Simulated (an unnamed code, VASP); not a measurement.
## Cross-check of WSe2 (2H-WSe2 monolayer) between VASP and the unnamed code

Aim: how closely do two programs agree when they are given the same cell, functional and k mesh? The cell is taken from a series of runs on this material, whose earlier steps may have relaxed, scaled, displaced or heated it; both programs get it as it stands.

Main program and level: unnamed code; plane waves, with VASP 6.6.1 beside it; PBE with D3(BJ).

**1. The structure**

The cell holds 3 atoms: 2 Se and 1 W. Cell: a = 3.285 Å, b = 3.285 Å, c = 21.370 Å, α = 90.0°, β = 90.0°, γ = 120.0°. Vacuum lies along c.

Coordinates:

```xyz
3
Lattice="3.2846 0.0000 0.0000 -1.6423 2.8445 0.0000 0.0000 0.0000 21.3697" Properties=species:S:1:pos:R:3
Se    0.0000    1.8964    9.0000
Se    0.0000    1.8964   12.3697
W     0.0000    0.0000   10.6849
```

**2. VASP: single point, PBE with D3(BJ)**

A single point takes one fixed geometry, so differences don't come from the geometry; what else differs is listed under the comparison.

Lines of VASP's logs that name or quote its potential files are left out.

Input file INCAR:

```
SYSTEM = WSe2
PREC = Accurate
ENCUT = 520
EDIFF = 1E-06
NELM = 120
ISMEAR = -1
SIGMA = 0.02585
LREAL = .FALSE.
ALGO = Normal
GGA = PE
IVDW = 12
NBANDS = 15
LASPH = .TRUE.
LORBIT = 11
LWAVE = .FALSE.
LCHARG = .FALSE.
ISIF = 2
LDIPOL = .TRUE.
IDIPOL = 3
DIPOL = 0.5 0.5 0.5
LVHAR = .TRUE.
GGA_COMPAT = .FALSE.
EFERMI = MIDGAP
NELMDL = -8
```

Input file POSCAR:

```
WSe2
1.0
    3.2846023922      0.0000000000      0.0000000000
   -1.6423011961      2.8445491130      0.0000000000
    0.0000000000      0.0000000000     21.3697246681
Se W
2 1
Direct
    0.3333333333      0.6666666667      0.4211565727
    0.3333333333      0.6666666667      0.5788434273
    0.0000000000      0.0000000000      0.5000000000
```

Input file KPOINTS:

```
Automatic mesh
0
Gamma
18 18 1
0 0 0
```

PAW data sets: Se and W (PBE family, release 64).

Run with:

```
$ mpirun -np 1 vasp_std
```

Numbers of over 12 decimals in the logs are rounded to 6 here.

Output:

```text
[banner, memory and clock lines left out]
running    1 mpi-ranks, on    1 nodes
 distrk:  each k-point on    1 cores,    1 groups
 distr:  one band on    1 cores,    1 groups

 POSCAR found type information on POSCAR SeW
 POSCAR found :  2 types and       3 ions
 LDA part: xc-table for (Slater+PW92), standard interpolation
 POSCAR, INCAR and KPOINTS ok, starting setup
 FFT: planning ... GRIDC
 FFT: planning ... GRID_SOFT
 FFT: planning ... GRID
 WAVECAR not read
 entering main loop
       N       E                     dE             d eps       ncg     rms          rms(c)
DAV:   1     0.126377774422E+03    0.12638E+03   -0.60090E+03  1110   0.880E+02
DAV:   2    -0.842008820721E+01   -0.13480E+03   -0.12448E+03  1753   0.166E+02
DAV:   3    -0.224312122497E+02   -0.14011E+02   -0.13892E+02  1572   0.648E+01
DAV:   4    -0.227061253580E+02   -0.27491E+00   -0.27385E+00  1408   0.109E+01
DAV:   5    -0.227111118303E+02   -0.49865E-02   -0.49846E-02  1504   0.133E+00
DAV:   6    -0.227112504029E+02   -0.13857E-03   -0.13857E-03  1404   0.228E-01
DAV:   7    -0.227112557392E+02   -0.53363E-05   -0.53355E-05  1605   0.390E-02
DAV:   8    -0.227112559721E+02   -0.23290E-06   -0.23292E-06  1218   0.789E-03    0.218E+01
DAV:   9    -0.219090323780E+02    0.80222E+00   -0.23750E+00  1665   0.110E+01    0.846E+00
DAV:  10    -0.217786965919E+02    0.13034E+00   -0.12365E+00  1383   0.834E+00    0.524E+00
DAV:  11    -0.216701789840E+02    0.10852E+00   -0.18871E-01  1425   0.372E+00    0.413E-01
DAV:  12    -0.216699108209E+02    0.26816E-03   -0.30106E-02  1572   0.112E+00    0.234E-01
DAV:  13    -0.216683615651E+02    0.15493E-02   -0.22000E-03  1516   0.326E-01    0.124E-01
DAV:  14    -0.216681135089E+02    0.24806E-03   -0.26274E-04  1502   0.107E-01    0.736E-02
DAV:  15    -0.216677990506E+02    0.31446E-03   -0.37873E-04  1481   0.964E-02    0.213E-02
DAV:  16    -0.216679489222E+02   -0.14987E-03   -0.10091E-04  1250   0.511E-02    0.360E-02
DAV:  17    -0.216682774178E+02   -0.32850E-03   -0.41794E-05  1222   0.378E-02    0.100E-02
DAV:  18    -0.216683783520E+02   -0.10093E-03   -0.65395E-06  1411   0.174E-02    0.113E-02
DAV:  19    -0.216684655453E+02   -0.87193E-04   -0.53596E-06  1390   0.105E-02    0.308E-03
DAV:  20    -0.216684832652E+02   -0.17720E-04   -0.34851E-07  1320   0.272E-03    0.204E-03
DAV:  21    -0.216684953206E+02   -0.12055E-04   -0.46394E-07  1081   0.224E-03    0.131E-03
DAV:  22    -0.216684972699E+02   -0.19492E-05   -0.57421E-08  1101   0.990E-04    0.461E-04
DAV:  23    -0.216684987566E+02   -0.14867E-05   -0.13850E-07  1129   0.137E-03    0.248E-04
DAV:  24    -0.216684993018E+02   -0.54525E-06   -0.17438E-08  1157   0.804E-04
   1 F= -.22681777E+02 E0= -.22681777E+02  d E =-.892718E-15
```

OUTCAR, selected parts (step 2):

```text
ion  position               nearest neighbor table
   1  0.333  0.667  0.421-   3 2.54   3 2.54   3 2.54
   2  0.333  0.667  0.579-   3 2.54   3 2.54   3 2.54
   3  0.000  0.000  0.500-   1 2.54   2 2.54   1 2.54   2 2.54   1 2.54   2 2.54

  LATTYP: Found a hexagonal cell.
 ALAT       =     3.2846023922
 C/A-ratio  =     6.5060309031

 Subroutine GETGRP returns: Found 12 space group operations
 (whereof 12 operations were pure point group operations)

The static configuration has the point symmetry D_3h.

 Found     37 irreducible k-points:

   k-points           NKPTS =     37   k-points in BZ     NKDIM =     37   number of bands    NBANDS=     15

   dimension x,y,z NGX =    24 NGY =   24 NGZ =  160
   dimension x,y,z NGXF=    48 NGYF=   48 NGZF=  320

   ENCUT  =  520.0 eV  38.22 Ry    6.18 a.u.   6.11  6.11 39.73*2*pi/ulx,y,z

   NELECT =      18.0000    total number of electrons

 k-points in reciprocal lattice and weights: Automatic mesh
   0.00000000  0.00000000  0.00000000       0.003
   0.05555556 -0.00000000  0.00000000       0.019
   0.11111111 -0.00000000  0.00000000       0.019
   0.16666667 -0.00000000  0.00000000       0.019
   0.22222222 -0.00000000  0.00000000       0.019
   0.27777778 -0.00000000  0.00000000       0.019
   0.33333333 -0.00000000  0.00000000       0.019
   0.38888889 -0.00000000  0.00000000       0.019
   0.44444444 -0.00000000  0.00000000       0.019
[...]
0.33333333  0.27777778  0.00000000       0.037
   0.33333333  0.33333333  0.00000000       0.006

 dipolmoment           0.000000      0.000000     -0.000000 electrons x Angstroem

 average (electrostatic) potential at core
       1 -60.2498       2 -60.2498       3 -47.7395

 E-fermi :  -1.1733

 k-point     1 :       0.0000    0.0000    0.0000
  band No.  band energies     occupation
    ...
      5      -4.2925      2.00000
      6      -4.2477      2.00000
      7      -3.1605      2.00000
      8      -3.1605      2.00000
      9      -2.4320      2.00000
     10       1.0051      0.00000
     11       1.0051      0.00000
     12       1.1568      0.00000
     13       1.1568      0.00000
     14       2.2762      0.00000
    ...

 k-point     2 :       0.0556   -0.0000    0.0000
  band No.  band energies     occupation
    ...
      5      -4.3504      2.00000
      6      -4.2464      2.00000
      7      -3.2431      2.00000
      8      -3.1446      2.00000
      9      -2.4405      2.00000
     10       0.8758      0.00000
     11       0.9120      0.00000
     12       1.0878      0.00000
     13       1.0932      0.00000
     14       2.4471      0.00000
    ...

 k-point     3 :       0.1111   -0.0000    0.0000
  band No.  band energies     occupation
    ...
      5      -4.6106      2.00000
      6      -4.1126      2.00000
      7      -3.4621      2.00000
      8      -3.1696      2.00000
      9      -2.4846      2.00000
     10       0.4623      0.00000
     11       0.6448      0.00000
     12       0.9258      0.00000
     13       1.3027      0.00000
     14       2.7301      0.00000
    ...

 Edisp (eV)   -1.01328

  Total      -0.14419    -0.14419    -0.15905    -0.00000    -0.00000     0.00000
  in kB      -1.15703    -1.15703    -1.27630    -0.00000    -0.00000     0.00000
  external pressure =       -1.20 kB  Pullay stress =        0.00 kB

  energy-cutoff  :      520.00
  volume of cell :      199.66
      direct lattice vectors                 reciprocal lattice vectors
     3.284602392  0.000000000  0.000000000     0.304450853  0.175774782  0.000000000
    -1.642301196  2.844549113  0.000000000     0.000000000  0.351549564  0.000000000
     0.000000000  0.000000000 21.369724668     0.000000000  0.000000000  0.046795175

 POSITION                                       TOTAL-FORCE (eV/Angst)
 -----------------------------------------------------------------------------------
     -0.00000      1.89637      9.00000        -0.000000      0.000000      0.042215
     -0.00000      1.89637     12.36972         0.000000      0.000000     -0.042215
      0.00000      0.00000     10.68486         0.000000     -0.000000      0.000000
 -----------------------------------------------------------------------------------
    total drift:                                0.000000     -0.000000     -0.000000

  FREE ENERGIE OF THE ION-ELECTRON SYSTEM (eV)
  ---------------------------------------------------
  free  energy   TOTEN  =       -22.6817768682 eV

  energy  without entropy=      -22.6817768682  energy(sigma->0) =      -22.68177687

 vacuum level on the upper side and lower side of the slab         3.068         3.068

 total charge
# of ion       s       p       d       tot
------------------------------------------
    1        1.475   2.351   0.068   3.893
    2        1.475   2.351   0.068   3.893
    3        0.536   0.620   4.175   5.331
--------------------------------------------------
tot          3.485   5.322   4.310  13.118

[... 3 further parts left out ...]
```

This run has no spin polarisation, so a moment on W, if there is one, isn't seen. The data set W keeps the semicore shell frozen, which is cheaper and a little less accurate.

**3. The unnamed code: single point, PBE with D3(BJ)**

The unnamed code runs on its default PAW (the set named soft_2) files.

The same cell, functional, mesh and smearing now go to the unnamed code, which takes its cutoff from its data sets.

Input file input.yaml:

```yaml
crystal:
  lattice:
    - [3.2846023922, 0.0, 0.0]
    - [-1.6423011961, 2.844549113, 0.0]
    - [0.0, 0.0, 21.3697246681]
  atoms:
    - { symbol: Se, position: [0.3333333333, 0.6666666667, 0.4211565727] }
    - { symbol: W, position: [0.0, 0.0, 0.5] }
    - { symbol: Se, position: [0.3333333333, 0.6666666667, 0.5788434273] }
kpoints:
  mp_grid: { grid: [18, 18, 1] }
  band_path:
    path: [[0, 0, 0], [0.5, 0, 0], [0.33333333, 0.33333333, 0], [0, 0, 0]]
    npoints: 16
hamiltonian:
  xc: pbe
  dispersion: d3bj
scf:
  occupations: { method: fermi_dirac, width: 0.02585 }
  convergence: { dr2_threshold: 1.0e-10 }
efield:
  axis: 3
  dipole_correction: true
  ramp_position: 0.97
  ramp_width: 0.06
  amplitude: 0
output:
  dos: { projected: true, e_range: [-6, 5] }
  write_potential: true
  write_density: true
  volumetric_format: npy
  elf: true
```

Run with:

```
$ dft run input.yaml --threads 2 --pin off --max-ram 3072MiB --backend cpu --events-out ev --progress --plain --runs-dir out
```

Output:

```text
Engine: dft, aarch64-unknown-linux-gnu
Pseudopotentials: kind: paw
Pseudopotential: Se, paw, valence charge 16, recommended cutoff 420 eV (normal), Se.paw
Pseudopotential: W, paw, valence charge 14, recommended cutoff 420 eV (normal), W.paw
Functional definition: PBE
  parameter kappa = 0.804
  parameter beta = 0.066725
  exchange = pbe_x(kappa = kappa, mu = beta*pi^2/3)
  correlation = pbe_c(beta = beta)
Crystal: 3 atoms, lattice volume = 199.662 Å³
Basis set: ecut = 420 eV, 3983 PW (Γ)
Bands: 28, of which v1, the nominal top of the filled ones, is band 23 counted from 1 (22 counted from 0)
Symmetry: 6 space group operations
k-points: 37 of 324 (time reversal used)
Non-local potential: Se, projectors of the file, l = 0: 2, l = 1: 2, l = 2: 3, l = 3: 1
Non-local potential: W, projectors of the file, l = 0: 3, l = 1: 2, l = 2: 2, l = 3: 1
PAW form: soft (Blöchl's): semilocal exchange-correlation on the pseudo side does not see the compensation charge
PAW one-centre angular grid: Se, 590 points (default); XC on 64 Gauss nodes
PAW one-centre angular grid: W, 590 points (default); XC on 64 Gauss nodes
Initial density: superposition of atomic densities (neutral atoms: chi_scale 0, normalization atom), corrected by the library's trained network
Initial wavefunctions: pseudopotential atomic-orbital guess
Functional: x = pbe(κ = 0.804, μ = 0.219515), c = pbe(β = 0.066725)
SCF iter   1: F=—  HF=-21325.655183 eV  |F-HF|=—  |Δ(HF+E_count)|=         —  Δρ=2.60e-3  dr2=4.86e-3  ethr=1.77e-3  p=0.000 e·Å  D=3.57e-14 V/Å  ΔV_dip=-0.00 eV  dr2_dipole=4.82e-8  V_vac-E_F(+/−)=4.29/4.29 eV  ⟨swp⟩=9.4  Hψ=5141  notcnv=0
efield: sawtooth ramp at fractional position 0.9700 (set: `efield.ramp_position`, or a place that a band, a saddle search or an elastic batch's reference lends), width 0.0600; the density the first Hamiltonian is built on has a dipole p = 0.000 e·Å; the dipole correction subtracts the counter field D = 3.57e-14 V/Å, which shifts the + side's vacuum level by -0.00 eV against the − side's; the planar-averaged density in the ramp window peaks in size at 1.9e-5 e/Å³
preconditioner: auto → none  [insulator: Δε(μ)=1.664 eV  Ē_g=8.803 eV  σ=0.026 eV  W_gap=1.00  n_scr=14 (ndim 8)  ℏωp=11.1 eV  f_vac=0.680  D(μ)=0.00/eV (n_scr^D=0)  ε∞_Penn≈2.6]
SCF iter   2: F=—  HF=-21325.660173 eV  |F-HF|=—  |Δ(HF+E_count)|=   4.99e-3  Δρ=1.50e-3  dr2=5.55e-3  ethr=1.06e-5  p=0.000 e·Å  D=1.48e-4 V/Å  ΔV_dip=-0.00 eV  dr2_dipole=1.46e-6  V_vac-E_F(+/−)=4.21/4.21 eV  ⟨swp⟩=2.8  Hψ=2026  notcnv=0  defer=37
SCF iter   3: F=—  HF=-21325.662174 eV  |F-HF|=—  |Δ(HF+E_count)|=   2.00e-3  Δρ=1.34e-3  dr2=9.76e-3  ethr=1.06e-5  p=-0.000 e·Å  D=-4.42e-4 V/Å  ΔV_dip=0.01 eV  dr2_dipole=1.36e-5  V_vac-E_F(+/−)=4.32/4.31 eV  ⟨swp⟩=2.0  Hψ=1410  notcnv=0  defer=37
SCF iter   4: F=—  HF=-21325.661143 eV  |F-HF|=—  |Δ(HF+E_count)|=   1.03e-3  Δρ=7.57e-4  dr2=5.37e-4  ethr=1.06e-5  p=0.000 e·Å  D=2.95e-4 V/Å  ΔV_dip=-0.01 eV  dr2_dipole=5.97e-6  V_vac-E_F(+/−)=4.26/4.26 eV  ⟨swp⟩=2.0  Hψ=1385  notcnv=0  defer=37
SCF iter   5: F=—  HF=-21325.661839 eV  |F-HF|=—  |Δ(HF+E_count)|=   6.96e-4  Δρ=1.84e-4  dr2=4.84e-4  ethr=1.17e-6  p=-0.002 e·Å  D=-1.38e-3 V/Å  ΔV_dip=0.03 eV  dr2_dipole=1.33e-4  V_vac-E_F(+/−)=4.26/4.23 eV  ⟨swp⟩=2.0  Hψ=1365  notcnv=0  defer=37
SCF iter   6: F=—  HF=-21325.661809 eV  |F-HF|=—  |Δ(HF+E_count)|=   3.02e-5  Δρ=3.80e-5  dr2=3.15e-6  ethr=1.05e-6  p=0.000 e·Å  D=4.90e-5 V/Å  ΔV_dip=-0.00 eV  dr2_dipole=9.47e-8  V_vac-E_F(+/−)=4.25/4.25 eV  ⟨swp⟩=2.0  Hψ=1106  notcnv=0  defer=37
SCF iter   7: F=—  HF=-21325.661794 eV  |F-HF|=—  |Δ(HF+E_count)|=   1.53e-5  Δρ=1.93e-5  dr2=5.30e-7  ethr=6.84e-9  p=0.000 e·Å  D=9.94e-6 V/Å  ΔV_dip=-0.00 eV  dr2_dipole=1.31e-8  V_vac-E_F(+/−)=4.25/4.25 eV  ⟨swp⟩=2.5  Hψ=1481  notcnv=0  defer=37
SCF iter   8: F=—  HF=-21325.661794 eV  |F-HF|=—  |Δ(HF+E_count)|=   2.55e-7  Δρ=6.90e-6  dr2=2.49e-7  ethr=1.15e-9  p=-0.000 e·Å  D=-7.57e-6 V/Å  ΔV_dip=0.00 eV  dr2_dipole=2.66e-8  V_vac-E_F(+/−)=4.25/4.25 eV  ⟨swp⟩=3.3  Hψ=2286  notcnv=0  defer=37
SCF iter   9: F=—  HF=-21325.661794 eV  |F-HF|=—  |Δ(HF+E_count)|=   4.98e-9  Δρ=2.76e-6  dr2=3.06e-8  ethr=5.42e-10  p=-0.000 e·Å  D=-3.04e-6 V/Å  ΔV_dip=0.00 eV  dr2_dipole=3.80e-9  V_vac-E_F(+/−)=4.25/4.25 eV  ⟨swp⟩=2.0  Hψ=1212  notcnv=0  defer=37
SCF iter  10: F=—  HF=-21325.661794 eV  |F-HF|=—  |Δ(HF+E_count)|=   1.45e-8  Δρ=3.91e-7  dr2=3.75e-10  ethr=6.66e-11  p=0.000 e·Å  D=1.19e-6 V/Å  ΔV_dip=-0.00 eV  dr2_dipole=3.48e-12  V_vac-E_F(+/−)=4.25/4.25 eV  ⟨swp⟩=2.1  Hψ=1471  notcnv=0  defer=37
SCF iter  11: F=—  HF=-21325.661794 eV  |F-HF|=—  |Δ(HF+E_count)|=   1.04e-9  Δρ=2.54e-7  dr2=3.74e-10  ethr=1.00e-12  p=-0.000 e·Å  D=-2.56e-7 V/Å  ΔV_dip=0.00 eV  dr2_dipole=3.85e-11  V_vac-E_F(+/−)=4.25/4.25 eV  ⟨swp⟩=10.3  Hψ=3892  notcnv=0
SCF iter  12: F=-21325.661794 eV  HF=-21325.661794 eV  |F-HF|=4.73e-11  |Δ(HF+E_count)|=  3.64e-11  Δρ=4.15e-8  dr2=6.82e-12  ethr=1.00e-12  p=0.000 e·Å  D=9.39e-8 V/Å  ΔV_dip=-0.00 eV  dr2_dipole=1.30e-14  V_vac-E_F(+/−)=4.25/4.25 eV  ⟨swp⟩=1.4  Hψ=2489  notcnv=0
SCF 1 converged in 12 iterations: F = -21325.661794 eV  dr2 = 6.82e-12
  greatest PAW one-centre occupation: 1.000 electrons in one spin orbital (limit 2), on the Se atom at site 2 (counted from 0), in its partial waves of l = 2
NSCF: frozen V_eff on 49 k-points
efield: sawtooth ramp at fractional position 0.9700 (kept from the solve that this one continues, or follows in the run), width 0.0600; the density the first Hamiltonian is built on has a dipole p = 0.000 e·Å; the dipole correction subtracts the counter field D = 9.39e-8 V/Å, which shifts the + side's vacuum level by -0.00 eV against the − side's; the planar-averaged density in the ramp window peaks in size at 1.2e-5 e/Å³
WARN: The output density's exchange-correlation potential varies sharply where the density is thin. Do not read a vacuum level from v_tot or v_xc, or from such a field of the output density. On a cell that repeats whose density bears no net charge and no dipole along the vacuum's axis use v_es (v_loc + v_h of the components); under efield.dipole_correction with no amplitude use v_es + v_field, which holds any externa [...]
SCF converged after 12 iterations
Free energy (F): -21325.661794 eV
Harris-Foulkes:  -21325.661794 eV  (|F-HF|=4.73e-11)
Internal energy: -21325.661794 eV  (E = F + TS)
E sigma→0 (E₀):  -21325.661794 eV
Fermi energy:    1.145753 eV
Dipole field:    D = 0.000000 V/Å  (p = 0.000000 e·Å, saw-weighted, corrected)
Work function:   Φ+ = 4.2487 eV   Φ− = 4.2487 eV
Levels:          The Fermi level and band energies are counted from a zero that moves with the ramp; work functions are not
--- Per-component energies (eV) ---
  E_band       = -1407.265870
  E_kinetic    = 689.002271
  E_local      = -47245.038835  (includes V_loc(G=0)·N_el)
  E_nonlocal   = -1189.940813
  E_hartree    = 23231.485894
  E_xc         = -476.197596
  E_vxc        = -436.301174  (∫ρ·V_xc dr)
  E_paw        = -12385.553696  (= ΣΔE_a)
  E_vpaw       = 312.042388  (= ΣTr[D̂ρ^β])
  E_aug_tail   = -0.001255  (compensation charges beyond the density's cutoff)
  E_efield     = 0.000000  (sawtooth field / dipole correction)
  E_vefield    = 0.000000  (∫n·V_field dr)
  E_ewald      = 16051.595623
  E_disp       = -1.013386  (pairwise vdW)
  E_smearing   = -0.000000  (= −TS)
  E_closure    = -0.000000  (closes the sum)
  Σ components = -21325.661794   (vs F -21325.661794, Δ=0.00e0)
--- Band table (eV; the first three rows and the last of 37) ---
  k-point 0: bands = [... 19 lower, -1.9271, -0.8271, -0.8271, -0.0910, 3.3324, 3.3324, 3.4836, 3.4836, ... 1 higher]
  k-point 1: bands = [... 19 lower, -1.9122, -0.9100, -0.8133, -0.0995, 3.2057, 3.2401, 3.4164, 3.4205, ... 1 higher]
  k-point 2: bands = [... 19 lower, -1.7787, -1.1298, -0.8430, -0.1437, 2.7932, 2.9809, 3.2546, 3.6345, ... 1 higher]
  k-point 36: bands = [... 19 lower, -3.4061, -2.9958, -2.0675, 0.3380, 2.0140, 3.1128, 3.8655, 5.3422, ... 1 higher]
```

Wall time 18 s (2 threads of Arm Neoverse V1, shared host); peak memory 0.53 GiB.

**4. Side by side**

Known differences besides the potentials themselves: the data sets hold 46 valence electrons in the unnamed code (on its default PAW (the set named soft_2) files) and 18 in VASP; the cutoff is 420 eV in the unnamed code and 520 eV in VASP. Total energies have different zeros and are not compared.

Both answers:

```csv
quantity,unnamed code,VASP,difference
gap on the k mesh (eV),1.652,1.648,+0.004
```

A gap on the mesh is an upper bound, since the band edges may lie between its points; neither run holds spin-orbit coupling, which can move the band edges of a compound of W. Where the cell holds vacuum, a pressure given here is an average over it and none of the material.

**5. Outcome**

| Item | Value |
| --- | --- |
| difference in gap on the k mesh (single point, PBE with D3(BJ)) | 0.0044 eV |

What this shows: The difference in gap on the k mesh is 0.0044 eV (single point, PBE with D3(BJ)), within the 0.08 eV picked in this series as the mark of a large difference. The data sets hold unlike numbers of valence electrons (46 in the unnamed code and 18 in VASP), so part of the differences may come from the potentials. Such differences can come from data sets, numerical settings and the points named under the comparisons, not from the functional's error against experiment.

[Lines on the potential files, build, host, timing and source positions are cut from VASP's logs without a mark.]

[Logs are printed without paths, hosts, clocks, repeated set-up lines and the standing remarks that a program may print on its own settings, such as how far it seeks lower states.]

[Hosts, paths, dates, database ids (printed as entryN), source tags and the programs' standing remarks are cut or masked in the printed files.]

[VASP runs that did not converge can be left out without a line of their own.]
